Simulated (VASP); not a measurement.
Consider the following.

```
PdP2
1.0
    3.44501    -2.92873     0.00000
    3.44501     2.92873     0.00000
   -3.09077     0.00000     5.00352
P Pd
4 2
Direct
  0.07432   0.30977   0.35452
  0.93289   0.69418   0.66449
  0.67808   0.96190   0.17442
  0.29309   0.04590   0.83828
  0.50733   0.98854   0.48302
  0.01429   0.49971   0.98527
```

All values below come from PBEsol GGA, VASP's PBE PAW potentials (set 64) (plane waves; VASP). Settings: 300 eV cut-off, 4×4×4 Γ-centred mesh, Fermi-Dirac smearing of 0.010 eV, potentials P Pd.

At this cut-off the stress carries a Pulay error, which pulls relaxed volumes low.

### Question
Which forces act on the atoms, in eV/Å?

### Answer

| atom | Fx | Fy | Fz |
|---|---|---|---|
| P1 | 0.938 | 0.386 | -1.669 |
| P2 | -1.027 | -0.427 | -0.084 |
| P3 | 0.455 | -1.948 | -0.802 |
| P4 | 2.342 | 0.230 | -0.659 |
| Pd5 | -1.456 | 0.794 | 1.659 |
| Pd6 | -1.253 | 0.966 | 1.554 |

### Question
Give the stress tensor in GPa (positive for a compressed cell).

### Answer

```
 2.00   0.28   0.39
 0.28  -0.33  -0.79
 0.39  -0.79   0.23
```
The pressure is its mean diagonal, 0.63 GPa.

The structure comes from a computed database's P2Pd entry; how it stands against other phases isn't given here. The cell was not relaxed at this level, atoms are displaced from their ideal sites.
